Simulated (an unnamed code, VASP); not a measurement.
# LaAuSe2 (alpha-NaFeO2 type (invented)): VASP beside the unnamed code, part 3 of 3

Wanted: the spread between two codes on one cell, functional and k mesh. The cell is generated by rule, not measured, and may not be a known phase. The cell is taken from a series of runs on this material, whose earlier steps may have relaxed, scaled, displaced or heated it; both programs get it as it stands.

VASP 6.6.1 and the unnamed code.

So far: Set-up; the unnamed code: zone-centre phonons, PBEsol; VASP: zone-centre phonons, PBEsol.

**3. VASP: zone-centre phonons, PBEsol (continued)**

Level of this step: PBEsol; plane waves and PAW (Au, La, Se); invented cell (VASP).

Numbers of over 12 decimals in the logs are rounded to 6 here.

Parts of OUTCAR (step 3):

```text
ion  position               nearest neighbor table
   1  0.000  0.000  0.000-   4 2.87   4 2.87   3 2.87   3 2.87   4 2.87   3 2.87
   2  0.500  0.500  0.500-   3 2.98   3 2.98   4 2.98   4 2.98   3 2.98   4 2.98
   3  0.257  0.257  0.257-   1 2.87   1 2.87   1 2.87   2 2.98   2 2.98   2 2.98
   4  0.743  0.743  0.743-   1 2.87   1 2.87   1 2.87   2 2.98   2 2.98   2 2.98

  LATTYP: Found a trigonal (rhomboedric) cell.
 ALAT       =     6.1735074901
 COS(alpha) =     0.7416361144

 Subroutine GETGRP returns: Found 12 space group operations
 (whereof 12 operations were pure point group operations)

The static configuration has the point symmetry D_3d.

 Found     85 irreducible k-points:

   k-points           NKPTS =     85   k-points in BZ     NKDIM =     85   number of bands    NBANDS=     23

   dimension x,y,z NGX =    48 NGY =   48 NGZ =   48
   dimension x,y,z NGXF=    96 NGYF=   96 NGZF=   96

   ENCUT  =  500.0 eV  36.75 Ry    6.06 a.u.  11.26 11.26 11.26*2*pi/ulx,y,z

   NELECT =      34.0000    total number of electrons

 k-points in reciprocal lattice and weights: Automatic mesh
   0.00000000  0.00000000  0.00000000       0.001
   0.11111111 -0.00000000 -0.00000000       0.008
   0.22222222 -0.00000000  0.00000000       0.008
   0.33333333 -0.00000000  0.00000000       0.008
   0.44444444 -0.00000000  0.00000000       0.008
   0.11111111  0.11111111 -0.00000000       0.008
   0.22222222  0.11111111 -0.00000000       0.016
   0.33333333  0.11111111  0.00000000       0.016
   0.44444444  0.11111111  0.00000000       0.016
[...]
-2.218875247  1.281068090  5.616729646    -0.225339392  0.130099758  0.059346519
     0.000000000 -2.562136573  5.616729557     0.000000000 -0.260199519  0.059346510

 POSITION                                       TOTAL-FORCE (eV/Angst)
 -----------------------------------------------------------------------------------
      0.00000      0.00000      0.00000         0.000000     -0.000000      0.000000
      0.00000     -0.00000      8.42509        -0.000000      0.000000      0.000000
      0.00000     -0.00000      4.32458         0.000000     -0.000000      0.000770
      0.00000     -0.00000     12.52561         0.000000      0.000000     -0.000770
 -----------------------------------------------------------------------------------
    total drift:                                0.000000      0.000000     -0.000000

 MACROSCOPIC STATIC DIELECTRIC TENSOR (including local field effects in DFT)
 ------------------------------------------------------
          16.219032     0.000000     0.000000
           0.000000    16.219032     0.000000
           0.000000     0.000000    12.611263
 ------------------------------------------------------

 PIEZOELECTRIC TENSOR (including local field effects)  for field in x, y, z        (C/m^2)
          XX          YY          ZZ          XY          YZ          ZX
  --------------------------------------------------------------------------------
  x     0.00000     0.00000     0.00000     0.00000     0.00000     0.00000
  y     0.00000     0.00000     0.00000     0.00000     0.00000     0.00000
  z     0.00000     0.00000     0.00000     0.00000     0.00000     0.00000

 BORN EFFECTIVE CHARGES (including local field effects) (in |e|, cummulative output)
 ---------------------------------------------------------------------------------
 ion    1
    1     2.43278     0.00000    -0.00000
    2     0.00000     2.43278     0.00000
    3     0.00000     0.00000     1.58918
 ion    2
    1     4.80924     0.00000     0.00000
    2     0.00000     4.80924     0.00000
    3     0.00000     0.00000     3.61625
 ion    3
    1    -3.62101     0.00000     0.00000
    2     0.00000    -3.62101    -0.00000
    3     0.00000    -0.00000    -2.60271
 ion    4
    1    -3.62101     0.00000     0.00000
    2     0.00000    -3.62101    -0.00000
    3     0.00000    -0.00000    -2.60271

 Eigenvectors and eigenvalues of the dynamical matrix
 ----------------------------------------------------

   1 f  =    4.521535 THz    28.409644 2PiTHz  150.822182 cm-1    18.699559 meV
             X         Y         Z           dx          dy          dz
      0.000000  0.000000  0.000000    -0.000000    0.000000   -0.000000
      0.000000 -0.000000  8.425094     0.000000   -0.000000    0.000000
      0.000000 -0.000000  4.324576     0.000000    0.000000   -0.707107
      0.000000 -0.000000 12.525613    -0.000000   -0.000000    0.707107

   2 f  =    3.678334 THz    23.111654 2PiTHz  122.696012 cm-1    15.212360 meV
             X         Y         Z           dx          dy          dz
      0.000000  0.000000  0.000000    -0.000000   -0.046631   -0.000000
      0.000000 -0.000000  8.425094     0.000000    0.739609    0.000000
      0.000000 -0.000000  4.324576    -0.000000   -0.474765   -0.000000
      0.000000 -0.000000 12.525613    -0.000000   -0.474765   -0.000000

   3 f  =    3.678334 THz    23.111654 2PiTHz  122.696012 cm-1    15.212360 meV
             X         Y         Z           dx          dy          dz
      0.000000  0.000000  0.000000     0.046631   -0.000000   -0.000000
      0.000000 -0.000000  8.425094    -0.739609    0.000000    0.000000
      0.000000 -0.000000  4.324576     0.474765   -0.000000   -0.000000
      0.000000 -0.000000 12.525613     0.474765   -0.000000   -0.000000

   4 f  =    3.553991 THz    22.330382 2PiTHz  118.548366 cm-1    14.698118 meV
             X         Y         Z           dx          dy          dz
      0.000000  0.000000  0.000000     0.000000    0.000000   -0.000000
      0.000000 -0.000000  8.425094    -0.000000    0.000000   -0.000000
      0.000000 -0.000000  4.324576     0.000000    0.707107    0.000000
      0.000000 -0.000000 12.525613    -0.000000   -0.707107   -0.000000

   5 f  =    3.553991 THz    22.330382 2PiTHz  118.548366 cm-1    14.698118 meV
             X         Y         Z           dx          dy          dz
      0.000000  0.000000  0.000000     0.000000   -0.000000   -0.000000
      0.000000 -0.000000  8.425094    -0.000000   -0.000000    0.000000
      0.000000 -0.000000  4.324576     0.707107   -0.000000   -0.000000
      0.000000 -0.000000 12.525613    -0.707107    0.000000    0.000000

   6 f  =    3.149086 THz    19.786289 2PiTHz  105.042194 cm-1    13.023566 meV
             X         Y         Z           dx          dy          dz
      0.000000  0.000000  0.000000     0.000000    0.000000   -0.142535
      0.000000 -0.000000  8.425094    -0.000000   -0.000000    0.797154
      0.000000 -0.000000  4.324576    -0.000000    0.000000   -0.414867
      0.000000 -0.000000 12.525613     0.000000    0.000000   -0.414867

   7 f/i=    0.003035 THz     0.019067 2PiTHz    0.101223 cm-1     0.012550 meV
             X         Y         Z           dx          dy          dz
      0.000000  0.000000  0.000000    -0.000000   -0.000000    0.631522
      0.000000 -0.000000  8.425094    -0.000000   -0.000000    0.529674
      0.000000 -0.000000  4.324576    -0.000000   -0.000000    0.400391
      0.000000 -0.000000 12.525613    -0.000000   -0.000000    0.400391

   8 f/i=    0.025983 THz     0.163258 2PiTHz    0.866712 cm-1     0.107459 meV
             X         Y         Z           dx          dy          dz
      0.000000  0.000000  0.000000    -0.672567   -0.000437   -0.000000
      0.000000 -0.000000  8.425094    -0.520214   -0.000338   -0.000000
      0.000000 -0.000000  4.324576    -0.372177   -0.000242   -0.000000
      0.000000 -0.000000 12.525613    -0.372177   -0.000242   -0.000000

   9 f/i=    0.025983 THz     0.163258 2PiTHz    0.866712 cm-1     0.107459 meV
             X         Y         Z           dx          dy          dz
      0.000000  0.000000  0.000000     0.000437   -0.672567   -0.000000
      0.000000 -0.000000  8.425094     0.000338   -0.520214   -0.000000
      0.000000 -0.000000  4.324576     0.000242   -0.372177   -0.000000
      0.000000 -0.000000 12.525613     0.000242   -0.372177   -0.000000

  10 f/i=    1.024958 THz     6.439999 2PiTHz   34.188910 cm-1     4.238883 meV
             X         Y         Z           dx          dy          dz
      0.000000  0.000000  0.000000    -0.738566    0.000001    0.000000
      0.000000 -0.000000  8.425094     0.427031   -0.000000   -0.000000
      0.000000 -0.000000  4.324576     0.368894   -0.000000   -0.000000
      0.000000 -0.000000 12.525613     0.368894   -0.000000   -0.000000

  11 f/i=    1.024958 THz     6.439999 2PiTHz   34.188910 cm-1     4.238883 meV
             X         Y         Z           dx          dy          dz
      0.000000  0.000000  0.000000    -0.000001   -0.738566   -0.000000
      0.000000 -0.000000  8.425094     0.000000    0.427031    0.000000
      0.000000 -0.000000  4.324576     0.000000    0.368894    0.000000
      0.000000 -0.000000 12.525613     0.000000    0.368894    0.000000

  12 f/i=    1.426475 THz     8.962804 2PiTHz   47.582072 cm-1     5.899422 meV
             X         Y         Z           dx          dy          dz
      0.000000  0.000000  0.000000     0.000000   -0.000000    0.762144
      0.000000 -0.000000  8.425094    -0.000000    0.000000   -0.289812
      0.000000 -0.000000  4.324576    -0.000000    0.000000   -0.409356
      0.000000 -0.000000 12.525613    -0.000000    0.000000   -0.409356

 MACROSCOPIC STATIC DIELECTRIC TENSOR IONIC CONTRIBUTION
 ------------------------------------------------------
          13.922692    -0.000000     0.000000
          -0.000000    13.922692     0.000000
           0.000000     0.000000     8.631457
 ------------------------------------------------------

 ELASTIC MODULI CONTR FROM IONIC RELAXATION (kBar)
 Direction    XX          YY          ZZ          XY          YZ          ZX
 --------------------------------------------------------------------------------
 XX        -293.7932    278.1575    -11.5294     -0.0000   -279.3769     -0.0000
 YY         278.1575   -293.7933    -11.5294      0.0000    279.3769      0.0000
 ZZ         -11.5294    -11.5294    -17.0031     -0.0000     -0.0000     -0.0000
 XY          -0.0000      0.0000     -0.0000   -285.9753     -0.0000   -263.9366
 YZ        -279.3769    279.3769     -0.0000     -0.0000   -272.9306     -0.0000
 ZX          -0.0000      0.0000     -0.0000   -263.9366     -0.0000   -243.5963
 --------------------------------------------------------------------------------

 PIEZOELECTRIC TENSOR IONIC CONTR  for field in x, y, z        (C/m^2)
          XX          YY          ZZ          XY          YZ          ZX
  --------------------------------------------------------------------------------
  x     0.00000    -0.00000     0.00000     0.00000     0.00000     0.00000
  y     0.00000    -0.00000     0.00000    -0.00000     0.00000    -0.00000
  z    -0.00000     0.00000     0.00000     0.00000    -0.00000     0.00000
```

Energies printed during the response cycles are not total energies of the cell. The dielectric response converges more slowly with the mesh than energies do, so tensor and charges may still move on a finer one. With imaginary modes the cell is no minimum, so the ionic parts of its dielectric, piezoelectric and elastic tensors have no meaning.

**4. Comparison**

Known differences besides the potentials themselves: fixed occupations in the unnamed code, narrow Gaussian smearing in VASP; VASP's response is taken on the typed mesh, the unnamed code refines its own for the field response alone; the data sets hold 62 valence electrons in the unnamed code (on its default PAW (the set named soft_2) files) and 34 in VASP; the cutoff is 420 eV in the unnamed code and 500 eV in VASP; the unnamed code makes its cores anew for this functional, VASP keeps those of its PBE data sets. Total energies have different zeros and are not compared.

Both answers:

```
                                                   quantity  unnamed  VASP  difference
                                                      ε∞ xx   16.02  16.22     -1.24 %
                                                      ε∞ yy   16.02  16.22     -1.24 %
                                                      ε∞ zz   12.63  12.61     +0.19 %
              Born charge of Au1 (mean of the diagonal) (e)    2.01   2.15       -0.15
              Born charge of La2 (mean of the diagonal) (e)    4.58   4.41       +0.17
              Born charge of Se3 (mean of the diagonal) (e)   -3.29  -3.28       -0.01
     optical mode 1 (imaginary, printed as negative) (cm⁻¹)   -47.0  -47.6        +0.6
optical mode 2 to 3 (imaginary, printed as negative) (cm⁻¹)   -32.5  -34.2        +1.6
                                      optical mode 4 (cm⁻¹)   104.8  105.0     -0.18 %
                                 optical mode 5 to 6 (cm⁻¹)   118.3  118.5     -0.18 %
                                 optical mode 7 to 8 (cm⁻¹)   126.0  122.7     +2.68 %
                                      optical mode 9 (cm⁻¹)   150.6  150.8     -0.14 %
```

Modes are paired by rising frequency, not by their patterns, so a pair may set unlike modes beside each other; they are those without the splitting of longitudinal modes.

**5. Results**

| Quantity | Value |
| --- | --- |
| r.m.s. difference of the optical zone-centre modes, each program's sorted by frequency (zone-centre phonons, PBEsol) | 1.7 cm⁻¹ |
| difference in optical mode 7 to 8 (zone-centre phonons, PBEsol) | +2.7 % |

The r.m.s. difference of the optical zone-centre modes, each program's sorted by frequency is 1.7 cm⁻¹ (zone-centre phonons, PBEsol). The data sets hold unlike numbers of valence electrons (62 in the unnamed code and 34 in VASP), so part of the differences may come from the potentials. Among the rows given in per cent, the largest difference of the zone-centre phonons, PBEsol pair is in optical mode 7 to 8, +2.7 %. How closely two codes agree says nothing of how well the functional describes the real material.

Run times and hardware (PBEsol, LaAuSe2, 4 atoms, k-mesh 9×9×9), on shared hosts:

| program | run | cutoff | hardware | wall time |
| --- | --- | --- | --- | --- |
| VASP | DFPT phonons and dielectric response | 500 eV | 2 MPI ranks of Intel Xeon Platinum 8488C (Sapphire Rapids) | not given |
| unnamed code | DFPT phonons | 420 eV | 2 threads of Arm Neoverse V2 | 11 min |

[Lines on the potential files, build, host, timing and source positions are cut from VASP's logs without a mark.]

[Logs are printed without paths, hosts, clocks, repeated set-up lines and the standing remarks that a program may print on its own settings, such as how far it seeks lower states.]

[Hosts, paths, dates, database ids (printed as entryN), source tags and the programs' standing remarks are cut or masked in the printed files.]

[VASP runs that did not converge can be left out without a line of their own.]
